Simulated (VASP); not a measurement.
All values below come from PBEsol GGA, VASP's PBE PAW potentials (set 64) (plane waves; VASP).

VASP input:

INCAR:
```
PREC  =  Accurate
LWAVE  =  .False.
LASPH  =  .True.   ! aspherical one-centre terms
LREAL  =  .False.
GGA  =  PS   ! PBEsol
SYSTEM  =  YN
NSW  =  1   ! most ionic steps
NELM  =  100
ISMEAR  =  0
LMAXMIX  =  4   ! l cut-off of mixed one-centre charges
IBRION  =  8   ! DFPT with symmetry
EDIFF  =  1E-8
ENCUT  =  520   ! plane-wave cut-off (eV)
LEPSILON  =  .True.
SIGMA  =  0.01   ! width (eV)
LCHARG  =  .False.
ALGO  =  Normal   ! blocked Davidson
```

**POSCAR**
```
YN
1
    0.0000000000     2.4277562656     2.4277562656
    2.4277562656    -0.0000000000     2.4277562656
    2.4277562656     2.4277562656     0.0000000000
Y N
1 1
Direct
  0.0000000000   0.0000000000   0.0000000000
  0.5000000000   0.5000000000   0.5000000000
```

File KPOINTS:
```
Regular mesh
0
Gamma
  9 9 9
```

POTCAR, in this order: Y_sv N (PBE.64 set). Program: vasp_std.

Output of the run:

**OSZICAR**
```
...
RMM:  12    -0.226510631790E+01   -0.22682E-05   -0.48467E-05  3998   0.724E-04    0.240E-04
RMM:  13    -0.226510692972E+01   -0.61181E-06   -0.24571E-06  3716   0.377E-04    0.122E-04
RMM:  14    -0.226510732940E+01   -0.39968E-06   -0.12535E-05  3535   0.214E-04    0.390E-05
RMM:  15    -0.226510748455E+01   -0.15516E-06   -0.74408E-07  2684   0.143E-04    0.799E-06
 Linear response to external field, progress :
  Direction:   2
       N       E                     dE             d eps       ncg     rms          rms(c)
RMM:   1    -0.207994980185E+01   -0.20799E+01   -0.17135E+01  3789   0.591E+00
RMM:   2    -0.223323903196E+01   -0.15329E+00   -0.80809E-02  3573   0.119E+00    0.418E+00
RMM:   3    -0.221759231691E+01    0.15647E-01   -0.37337E-02  3523   0.115E+00    0.244E+00
RMM:   4    -0.225535505737E+01   -0.37763E-01   -0.34025E-02  3429   0.123E+00    0.205E-01
RMM:   5    -0.226365152512E+01   -0.82965E-02   -0.46277E-03  3789   0.381E-01    0.550E-02
RMM:   6    -0.226436658861E+01   -0.71506E-03   -0.80952E-04  4044   0.133E-01    0.463E-02
RMM:   7    -0.226480874719E+01   -0.44216E-03    0.20526E-03  3941   0.468E-02    0.259E-02
RMM:   8    -0.226512682535E+01   -0.31808E-03    0.95991E-04  3818   0.263E-02    0.715E-03
RMM:   9    -0.226512959700E+01   -0.27717E-05    0.10099E-03  4068   0.916E-03    0.454E-03
RMM:  10    -0.226511375186E+01    0.15845E-04    0.25559E-04  4065   0.440E-03    0.103E-03
RMM:  11    -0.226511876783E+01   -0.50160E-05    0.26475E-04  4263   0.188E-03    0.282E-04
RMM:  12    -0.226512278706E+01   -0.40192E-05    0.82212E-05  4056   0.748E-04    0.222E-04
RMM:  13    -0.226512338677E+01   -0.59971E-06    0.70463E-05  3819   0.398E-04    0.104E-04
RMM:  14    -0.226512378982E+01   -0.40305E-06    0.24548E-05  3389   0.215E-04    0.417E-05
RMM:  15    -0.226512412191E+01   -0.33209E-06    0.20931E-05  3048   0.164E-04    0.409E-05
RMM:  16    -0.226512397290E+01    0.14901E-06    0.86906E-06  1989   0.117E-04    0.115E-05
RMM:  17    -0.226512398708E+01   -0.14180E-07    0.78737E-06  1691   0.108E-04    0.126E-05
RMM:  18    -0.226512397190E+01    0.15183E-07    0.41060E-06  1586   0.106E-04    0.135E-05
RMM:  19    -0.226512402087E+01   -0.48967E-07    0.37353E-06  1484   0.104E-04    0.525E-06
 Linear response to external field, progress :
  Direction:   3
       N       E                     dE             d eps       ncg     rms          rms(c)
RMM:   1    -0.208013871522E+01   -0.20801E+01   -0.17137E+01  3781   0.591E+00
RMM:   2    -0.223324701727E+01   -0.15311E+00   -0.80848E-02  3570   0.120E+00    0.418E+00
RMM:   3    -0.221759269984E+01    0.15654E-01   -0.37337E-02  3523   0.115E+00    0.244E+00
RMM:   4    -0.225535590404E+01   -0.37763E-01   -0.34020E-02  3430   0.123E+00    0.205E-01
RMM:   5    -0.226364811109E+01   -0.82922E-02   -0.46213E-03  3790   0.380E-01    0.550E-02
RMM:   6    -0.226441334409E+01   -0.76523E-03   -0.12667E-03  4037   0.133E-01    0.463E-02
RMM:   7    -0.226482118208E+01   -0.40784E-03   -0.14901E-04  3939   0.469E-02    0.258E-02
RMM:   8    -0.226513317186E+01   -0.31199E-03   -0.40817E-04  3814   0.263E-02    0.706E-03
RMM:   9    -0.226513370549E+01   -0.53364E-06   -0.23660E-04  4062   0.912E-03    0.449E-03
RMM:  10    -0.226511585378E+01    0.17852E-04   -0.21037E-04  4071   0.435E-03    0.104E-03
RMM:  11    -0.226511990916E+01   -0.40554E-05   -0.84397E-05  4265   0.187E-03    0.286E-04
RMM:  12    -0.226512342987E+01   -0.35207E-05   -0.60263E-05  4057   0.740E-04    0.213E-04
RMM:  13    -0.226512381577E+01   -0.38590E-06   -0.20705E-05  3794   0.392E-04    0.102E-04
RMM:  14    -0.226512398529E+01   -0.16952E-06   -0.16083E-05  3331   0.211E-04    0.510E-05
RMM:  15    -0.226512426240E+01   -0.27710E-06   -0.48239E-06  3111   0.168E-04    0.389E-05
RMM:  16    -0.226512409120E+01    0.17120E-06   -0.36230E-06  2039   0.116E-04    0.113E-05
RMM:  17    -0.226512408164E+01    0.95595E-08   -0.36839E-07  1726   0.107E-04    0.124E-05
RMM:  18    -0.226512406075E+01    0.20884E-07    0.13582E-07  1605   0.105E-04    0.113E-05
RMM:  19    -0.226512409388E+01   -0.33128E-07    0.12045E-06  1501   0.103E-04    0.464E-06
 Linear response DOF=           2
 Linear response progress:
  Degree of freedom:   1/  2
       N       E                     dE             d eps       ncg     rms          rms(c)
RMM:   1    -0.274174752365E+00   -0.27417E+00    0.28211E+00  2251   0.122E+01
RMM:   2    -0.260678074283E+00    0.13497E-01   -0.92123E-02  2936   0.194E+00    0.532E-01
RMM:   3    -0.262187382248E+00   -0.15093E-02   -0.85057E-03  3445   0.539E-01    0.357E-01
RMM:   4    -0.262564157114E+00   -0.37677E-03   -0.12808E-03  3802   0.207E-01    0.392E-02
RMM:   5    -0.262596625573E+00   -0.32468E-04   -0.20933E-04  4137   0.745E-02    0.159E-02
RMM:   6    -0.262551826936E+00    0.44799E-04   -0.27735E-05  4070   0.297E-02    0.683E-03
RMM:   7    -0.262510367542E+00    0.41459E-04   -0.10883E-05  4145   0.121E-02    0.161E-03
RMM:   8    -0.262491723305E+00    0.18644E-04   -0.95951E-06  4110   0.519E-03    0.256E-04
RMM:   9    -0.262493049066E+00   -0.13258E-05   -0.41507E-06  4251   0.257E-03    0.278E-04
RMM:  10    -0.262491261486E+00    0.17876E-05   -0.20389E-06  4177   0.138E-03    0.753E-05
RMM:  11    -0.262491390879E+00   -0.12939E-06   -0.56862E-07  4410   0.841E-04    0.810E-05
RMM:  12    -0.262491491775E+00   -0.10090E-06   -0.10737E-06  4435   0.547E-04    0.841E-05
RMM:  13    -0.262490957113E+00    0.53466E-06   -0.31392E-07  4006   0.423E-04    0.241E-04
RMM:  14    -0.262491297868E+00   -0.34076E-06   -0.55553E-07  3678   0.389E-04    0.425E-05
RMM:  15    -0.262491525631E+00   -0.22776E-06   -0.39329E-08  3992   0.265E-04    0.529E-05
RMM:  16    -0.262491575636E+00   -0.50005E-07    0.12546E-07  4391   0.204E-04    0.625E-05
RMM:  17    -0.262491578853E+00   -0.32163E-08   -0.23757E-07  4077   0.171E-04    0.668E-05
RMM:  18    -0.262491767324E+00   -0.18847E-06    0.56375E-08  4131   0.148E-04    0.567E-05
 Linear response progress:
  Degree of freedom:   2/  2
       N       E                     dE             d eps       ncg     rms          rms(c)
RMM:   1    -0.242482699594E+00   -0.24248E+00   -0.47379E-03  3900   0.295E+00
RMM:   2    -0.230712456702E+00    0.11770E-01   -0.16809E-02  3299   0.591E-01    0.626E-01
RMM:   3    -0.231951585221E+00   -0.12391E-02   -0.25045E-03  3309   0.241E-01    0.360E-01
RMM:   4    -0.233640520538E+00   -0.16889E-02   -0.84164E-04  3178   0.176E-01    0.374E-02
RMM:   5    -0.233502147179E+00    0.13837E-03   -0.16830E-04  3563   0.573E-02    0.136E-02
RMM:   6    -0.233516359250E+00   -0.14212E-04   -0.26344E-05  3908   0.184E-02    0.850E-03
RMM:   7    -0.233496508970E+00    0.19850E-04   -0.55711E-06  3690   0.774E-03    0.273E-03
RMM:   8    -0.233510722897E+00   -0.14214E-04   -0.10145E-05  3760   0.372E-03    0.126E-03
RMM:   9    -0.233512036794E+00   -0.13139E-05    0.12783E-07  4042   0.160E-03    0.157E-04
RMM:  10    -0.233512834085E+00   -0.79729E-06   -0.22613E-06  4027   0.616E-04    0.502E-05
RMM:  11    -0.233513123029E+00   -0.28894E-06   -0.30521E-07  4073   0.284E-04    0.229E-05
RMM:  12    -0.233513062733E+00    0.60296E-07   -0.61441E-07  4075   0.154E-04    0.986E-06
RMM:  13    -0.233513053254E+00    0.94793E-08   -0.23957E-07  4062   0.100E-04    0.995E-06
RMM:  14    -0.233513037998E+00    0.15256E-07   -0.18573E-07  3902   0.793E-05    0.280E-06
RMM:  15    -0.233513027917E+00    0.10081E-07   -0.11121E-07  3601   0.701E-05    0.829E-07
RMM:  16    -0.233513028981E+00   -0.10640E-08   -0.83812E-08  3124   0.659E-05    0.897E-07
 Linear response finished
```

**OUTCAR**
```
------------------------ aborting loop because EDIFF is reached ----------------------------------------

 HEAD OF MICROSCOPIC STATIC DIELECTRIC TENSOR (INDEPENDENT PARTICLE, excluding Hartree and local field effects)
 ------------------------------------------------------
          29.319322    -0.000000    -0.000000
          -0.000000    29.319322    -0.000000
           0.000000     0.000000    29.319322
 ------------------------------------------------------

 MACROSCOPIC STATIC DIELECTRIC TENSOR (including local field effects in DFT)
 ------------------------------------------------------
          28.821772    -0.000000    -0.000000
          -0.000000    28.821772     0.000000
           0.000000     0.000000    28.821772
 ------------------------------------------------------

 PIEZOELECTRIC TENSOR (including local field effects)  for field in x, y, z        (e  Angst)
          XX          YY          ZZ          XY          YZ          ZX
  --------------------------------------------------------------------------------
  x     0.00000     0.00000     0.00000     0.00000     0.00000     0.00000
  y     0.00000     0.00000     0.00000     0.00000     0.00000     0.00000
  z     0.00000     0.00000     0.00000     0.00000     0.00000     0.00000

 PIEZOELECTRIC TENSOR (including local field effects)  for field in x, y, z        (C/m^2)
          XX          YY          ZZ          XY          YZ          ZX
  --------------------------------------------------------------------------------
  x     0.00000     0.00000     0.00000     0.00000     0.00000     0.00000
  y     0.00000     0.00000     0.00000     0.00000     0.00000     0.00000
  z     0.00000     0.00000     0.00000     0.00000     0.00000     0.00000

 BORN EFFECTIVE CHARGES (including local field effects) (in |e|, cummulative output)
 ---------------------------------------------------------------------------------
 ion    1
    1     6.12375    -0.00000    -0.00000
    2     0.00000     6.12375     0.00000
    3    -0.00000     0.00000     6.12375
 ion    2
    1    -6.12375     0.00000     0.00000
    2     0.00000    -6.12375    -0.00000
    3     0.00000    -0.00000    -6.12375

   1 f  =    4.215794 THz    26.488614 2PiTHz  140.623747 cm-1    17.435115 meV
             X         Y         Z           dx          dy          dz
      0.000000  0.000000  0.000000     0.000000    0.368099    0.000000
      2.427756  2.427756  2.427756     0.000000   -0.929787    0.000000

   2 f  =    4.215794 THz    26.488614 2PiTHz  140.623747 cm-1    17.435115 meV
             X         Y         Z           dx          dy          dz
      0.000000  0.000000  0.000000     0.000000    0.000000   -0.368099
      2.427756  2.427756  2.427756     0.000000    0.000000    0.929787

   3 f  =    4.215794 THz    26.488614 2PiTHz  140.623747 cm-1    17.435115 meV
             X         Y         Z           dx          dy          dz
      0.000000  0.000000  0.000000     0.368099   -0.000000    0.000000
      2.427756  2.427756  2.427756    -0.929787   -0.000000    0.000000

   4 f/i=    0.003435 THz     0.021583 2PiTHz    0.114583 cm-1     0.014206 meV
             X         Y         Z           dx          dy          dz
      0.000000  0.000000  0.000000    -0.021730    0.738349   -0.564688
      2.427756  2.427756  2.427756    -0.008603    0.292309   -0.223558

   5 f/i=    0.003435 THz     0.021583 2PiTHz    0.114583 cm-1     0.014206 meV
             X         Y         Z           dx          dy          dz
      0.000000  0.000000  0.000000     0.923478    0.081511    0.071042
      2.427756  2.427756  2.427756     0.365601    0.032270    0.028125

   6 f/i=    0.003435 THz     0.021583 2PiTHz    0.114583 cm-1     0.014206 meV
             X         Y         Z           dx          dy          dz
      0.000000  0.000000  0.000000    -0.105919    0.559196    0.735244
      2.427756  2.427756  2.427756    -0.041933    0.221384    0.291080

 MACROSCOPIC STATIC DIELECTRIC TENSOR IONIC CONTRIBUTION
 ------------------------------------------------------
         270.024712    -0.000000    -0.000000
          -0.000000   270.024712    -0.000000
          -0.000000    -0.000000   270.024712
 ------------------------------------------------------

 ELASTIC MODULI CONTR FROM IONIC RELAXATION (kBar)
 Direction    XX          YY          ZZ          XY          YZ          ZX
 --------------------------------------------------------------------------------
 XX           0.0000      0.0000      0.0000      0.0000      0.0000      0.0000
 YY           0.0000      0.0000      0.0000      0.0000      0.0000      0.0000
 ZZ           0.0000      0.0000      0.0000      0.0000      0.0000      0.0000
 XY           0.0000      0.0000      0.0000      0.0000      0.0000      0.0000
 YZ           0.0000      0.0000      0.0000      0.0000      0.0000      0.0000
 ZX           0.0000      0.0000      0.0000      0.0000      0.0000      0.0000
 --------------------------------------------------------------------------------

 PIEZOELECTRIC TENSOR IONIC CONTR  for field in x, y, z        (C/m^2)
          XX          YY          ZZ          XY          YZ          ZX
  --------------------------------------------------------------------------------
  x     0.00000     0.00000     0.00000     0.00000     0.00000     0.00000
  y     0.00000     0.00000     0.00000     0.00000     0.00000     0.00000
  z     0.00000     0.00000     0.00000     0.00000     0.00000     0.00000
```
(Selected blocks of OUTCAR.)

OUTCAR:
```
 val. band max:        4.1331031166   @ k =   0.0000   0.0000   0.0000

 cond. band min:       4.2621642480   @ k =   0.4444   0.4444   0.0000


 Fermi energy:         4.1823972762

 k-point     1 :       0.0000    0.0000    0.0000
  band No.  band energies     occupation
      1     -36.4749      2.00000
      2     -16.1247      2.00000
      3     -16.1247      2.00000
      4     -16.1247      2.00000
      5      -8.7860      2.00000
      6       4.1331      2.00000
      7       4.1331      2.00000
      8       4.1331      2.00000
      9       7.2540      0.00000
     10       7.2540      0.00000
     11       7.2540      0.00000
     12       8.3938      0.00000

 k-point     2 :       0.1111    0.0000    0.0000
  band No.  band energies     occupation
      1     -36.4595      2.00000
      2     -16.2934      2.00000
      3     -16.1355      2.00000
      4     -16.1355      2.00000
      5      -8.5544      2.00000
      6       3.3662      2.00000
      7       3.7077      2.00000
      8       3.7077      2.00000
      9       7.3477      0.00000
     10       7.5646      0.00000
     11       7.5646      0.00000
     12       9.0983      0.00000

 k-point     3 :       0.2222    0.0000    0.0000
  band No.  band energies     occupation
      1     -36.4201      2.00000
      2     -16.6864      2.00000
      3     -16.1626      2.00000
      4     -16.1626      2.00000
      5      -7.9887      2.00000
      6       1.9761      2.00000
      7       2.9061      2.00000
      8       2.9061      2.00000
      9       7.6518      0.00000
     10       8.3778      0.00000
     11       8.3778      0.00000
     12      10.4799      0.00000

 k-point     4 :       0.3333    0.0000    0.0000
  band No.  band energies     occupation
      1     -36.3747      2.00000
      2     -17.0879      2.00000
      3     -16.1930      2.00000
      4     -16.1930      2.00000
      5      -7.3594      2.00000
      6       0.7499      2.00000
...
```

The dielectric response may not be converged in the k-mesh; for small gaps it tends to come out too large.

The compound is YN in the rock salt structure. It was relaxed first.
